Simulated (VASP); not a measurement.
# GaF (Immm) in VASP: reference runs

Reference runs on GaF: the cell as given.

All numbers are computed with VASP 6.6.1; they aren't measurements. Logs are shortened: lines on timing, memory, paths and dates and some standing lists are left out, and cuts for length are marked.

## Step 1: The crystal as given

It takes space group Immm (No. 71, orthorhombic). Conventional cell: a = 3.494 Å, b = 4.988 Å, c = 5.906 Å, α = 90.00°, β = 90.00°, γ = 90.00°. Ga (site symmetry mm2) has 6 F at 2.35 to 2.40 Å as nearest neighbours. F (site symmetry m2m) has 1 F at 1.27 Å as nearest neighbours.

The cell was built by a generator and needn't be a form met in nature.

## Step 2: Single point, PBE

INCAR

```
SYSTEM = GaF
PREC = Accurate
ENCUT = 520
EDIFF = 1E-7
ISMEAR = -1
SIGMA = 0.05
LREAL = .False.
LASPH = .True.
NELM = 80
ALGO = Normal
ISIF = 2
LWAVE = .False.
LCHARG = .False.
GGA = PE
NBANDS = 28
```

KPOINTS

```
Automatic mesh
0
Gamma
  9 9 9
  0 0 0
```

POSCAR

```
GaF
1.0
   -1.7471837800      2.4941550300      2.9531248400
    1.7471837800     -2.4941550300      2.9531248400
    1.7471837800      2.4941550300     -2.9531248400
Ga F
2 2
Direct
    0.2562639300      0.2562639300      0.0000000000
    0.7437360700      0.7437360700      0.0000000000
    0.6268826700      0.0000000000      0.6268826700
    0.3731173300      0.0000000000      0.3731173300
```

Potentials or basis: VASP PAW PBE potentials, release 64 (Ga_d, F).

Run with:

```
> cat potpaw_PBE.64/Ga_d/POTCAR potpaw_PBE.64/F/POTCAR > POTCAR
> mpirun -np 1 vasp_std > vasp.out
```

OUTCAR:

```text
SYSTEM = GaF
   PREC = Accurate
   ENCUT = 520
   EDIFF = 1E-7
   ISMEAR = -1
   LREAL = .False.
   LASPH = .True.
   NELM = 80
   ISIF = 2
   GGA = PE

 ion  position               nearest neighbor table
   1  0.256  0.256  0.000-   3 2.35   4 2.35   3 2.35   4 2.35   4 2.40   3 2.40   2 2.88
   2  0.744  0.744  0.000-   3 2.35   4 2.35   3 2.35   4 2.35   3 2.40   4 2.40   1 2.88
   3  0.627  0.000  0.627-   4 1.27   1 2.35   2 2.35   2 2.35   1 2.35   2 2.40   1 2.40
   4  0.373  0.000  0.373-   3 1.27   1 2.35   2 2.35   2 2.35   1 2.35   1 2.40   2 2.40

  LATTYP: Found a body centered orthorhombic cell.
 ALAT       =     3.4943675600
 B/A-ratio  =     1.4275287228
 C/A-ratio  =     1.6902199264

  Lattice vectors:

 A1 = (  -1.7471837800,   2.4941550300,   2.9531248400)
 A2 = (   1.7471837800,  -2.4941550300,   2.9531248400)
 A3 = (   1.7471837800,   2.4941550300,  -2.9531248400)

Analysis of symmetry for initial positions (statically):
=====================================================================
 Subroutine PRICEL returns:
 Original cell was already a primitive cell.

 Routine SETGRP: Setting up the symmetry group for a
 body centered orthorhombic supercell.

 Subroutine GETGRP returns: Found  8 space group operations
 (whereof  8 operations were pure point group operations)
 out of a pool of  8 trial point group operations.

The static configuration has the point symmetry D_2h.

Analysis of symmetry for dynamics (positions and initial velocities):
=====================================================================
 Subroutine PRICEL returns:
 Original cell was already a primitive cell.

 Routine SETGRP: Setting up the symmetry group for a
 body centered orthorhombic supercell.

 Subroutine GETGRP returns: Found  8 space group operations
 (whereof  8 operations were pure point group operations)
 out of a pool of  8 trial point group operations.

The dynamic configuration has the point symmetry D_2h.

 Subroutine INISYM returns: Found  8 space group operations
 (whereof  8 operations are pure point group operations),
 and found     1 'primitive' translations

----------------------------------------------------------------------------------------

                                     Primitive cell

  volume of cell :      51.4759

  direct lattice vectors                    reciprocal lattice vectors
[... 85 lines left out ...]
   ISPIN  =      1    spin polarized calculation?
   LNONCOLLINEAR =      F non collinear calculations
   LSORBIT =      F    spin-orbit coupling
   LASPH  =      T    aspherical Exc in radial PAW
   ENCUT  =  520.0 eV  38.22 Ry    6.18 a.u.   7.89  7.89  7.89*2*pi/ulx,y,z
   NELM   =     80;   NELMIN=  2; NELMDL= -5     # of ELM steps
   EDIFF  = 0.1E-06   stopping-criterion for ELM
   LREAL  =      F    real-space projection
   EDIFFG = 0.1E-05   stopping-criterion for IOM
   NSW    =      0    number of steps for IOM
   IBRION =     -1    ionic relax: 0-MD 1-quasi-New 2-CG
   NFREE  =      0    steps in history (QN), initial steepest desc. (CG)
   ISIF   =      2    stress and relaxation
   ISYM   =      2    0-nonsym 1-usesym 2-fastsym
   POTIM  = 0.5000    time-step for ionic-motion
   TEBEG  =    0.0;   TEEND  =   0.0 temperature during run
   PSTRESS=    0.0 pullay stress
   NELECT =      40.0000    total number of electrons
   NUPDOWN=      -1.0000    fix difference up-down
   EMIN   =  10.00;   EMAX   =-10.00  energy-range for DOS
   EFERMI =   0.00;   METHOD = LEGACY
   ISMEAR =    -1;   SIGMA  =   0.05  broadening in eV -4-tet -1-fermi 0-gaus
   EFERMI_NEDOS =   21; number of points for ismear=-14 and -15
   IALGO  =     38    algorithm
   IMIX   =      4    mixing-type and parameters
     AMIX     =   0.40;   BMIX     =  1.00
     AMIX_MAG =   1.60;   BMIX_MAG =  1.00
  volume/ion in A,a.u.               =      12.87        86.84
  Fermi-wavevector in a.u.,A,eV,Ry     =   1.505082  2.844193 30.820902  2.265272
  Thomas-Fermi vector in A             =   2.615977
   LORBIT       =      0    0 simple, 1 ext, 2 COOP (PROOUT), +10 PAW based schemes
   GGA     = PE    functional components
   LHFCALC =     F    Hartree Fock is set to
   AEXX    =    0.0000 exact exchange contribution
   IVDW    =     0    specifies the selected vdW correction
   LEPSILON=     F    determine dielectric tensor
   LRPA    =     F    only Hartree local field effects (RPA)
 non-spin polarized calculation
  energy-cutoff  :      520.00
  volume of cell :       51.48
 maximum number of plane-waves:      1415
   NGX = 15   NGY = 15   NGZ = 15

 number of electron      40.0000001 magnetization

 Free energy of the ion-electron system (eV)
  ---------------------------------------------------
  ext. energy  EPLUGINS =         0.00000000
  ---------------------------------------------------
  free energy    TOTEN  =        -3.23447713 eV

  energy without entropy =       -3.22104962  energy(sigma->0) =       -3.22776338

 E-fermi :   6.5016     XC(G=0): -11.1728

 val. band max:        6.4989037467   @ k =   0.4444  -0.1111   0.1111
 cond. band min:       6.5033978667   @ k =   0.2222   0.3333   0.1111
 fundamental gap:      0.0044941201
 Fermi energy:         6.5015669210

 k-point     1 :       0.0000    0.0000    0.0000
  band No.  band energies     occupation
      1     -27.1128      2.00000
      2     -17.7426      2.00000
      3      -9.2382      2.00000
      4      -9.1961      2.00000
      5      -9.1487      2.00000
      6      -9.1036      2.00000
[... 733 lines left out ...]
     27      16.6755      0.00000
     28      17.7897      0.00000

 [... further k-points ...]
[... 5 lines left out ...]
  --------------------------------------------------------------------------------------
  -------------------------------------------------------------------------------------
  Total       13.1504432     39.6217488     12.0259858     -0.0000000      0.0000000      0.0000000
  in kB      409.3050860   1233.2195206    374.3065579     -0.0000000      0.0000000      0.0000000
  external PRESSURE =     672.2770548 kB  Pullay stress =       0.0000000 kB

 VOLUME and BASIS-vectors are now :
 -----------------------------------------------------------------------------
  energy-cutoff  :      520.00
  volume of cell :       51.48
      direct lattice vectors                 reciprocal lattice vectors
    -1.747183780  2.494155030  2.953124840     0.000000000  0.200468693  0.169312178
     1.747183780 -2.494155030  2.953124840     0.286174818  0.000000000  0.169312178
     1.747183780  2.494155030 -2.953124840     0.286174818  0.200468693  0.000000000

 POSITION                                       TOTAL-FORCE (eV/Angst)
 -----------------------------------------------------------------------------------
      0.00000      0.00000      1.51356        -0.000000     -0.000000     -1.984812
      0.00000      0.00000      4.39269         0.000000     -0.000000      1.984812
      0.00000      3.12709      0.00000        -0.000000     25.042783     -0.000000
      0.00000      1.86122      0.00000         0.000000    -25.042783     -0.000000
 -----------------------------------------------------------------------------------
    total drift:                               -0.000000     -0.000000      0.000000

  FREE ENERGIE OF THE ION-ELECTRON SYSTEM (eV)
  ---------------------------------------------------
  free  energy   TOTEN  =        -3.2344771317 eV

  energy  without entropy=       -3.2210496246  energy(sigma->0) =       -3.22776338
```

stdout:

```text
POSCAR found type information on POSCAR GaF
 POSCAR found :  2 types and       4 ions
 scaLAPACK will be used
 LDA part: xc-table for (Slater+PW92), standard interpolation
 POSCAR, INCAR and KPOINTS ok, starting setup
 FFT: planning ... GRIDC
 FFT: planning ... GRID_SOFT
 FFT: planning ... GRID
 WAVECAR not read
 entering main loop
```

It took 2.5 min on 1 thread of Intel Xeon Platinum 8488C (Sapphire Rapids), shared host; peak memory 0.28 GiB.

What came out:

```
Free energy            : -3.2345 eV
Pressure               : 67.2 GPa
Largest force          : 25.043 eV/Å
Band gap on the k mesh : none (metal or under the smearing width)
```

Forces on the atoms (eV/Å):
```
Ga    0.000   0.000  -1.985
Ga    0.000   0.000   1.985
F     0.000  25.043   0.000
F     0.000 -25.043   0.000
```

Levels at points of the mesh, in eV from the Fermi level:
```tsv
k point	band 18	band 19	band 20	band 21	band 22	band 23
(0.00, 0.00, 0.00)	-6.34	-1.11	0.09	0.43	1.71	3.39
```

Caveat: the pressure on the cell as given is tens of GPa; forces of over 1 eV/Å show positions far from the minimum, so gaps and moduli don't describe the material at rest.
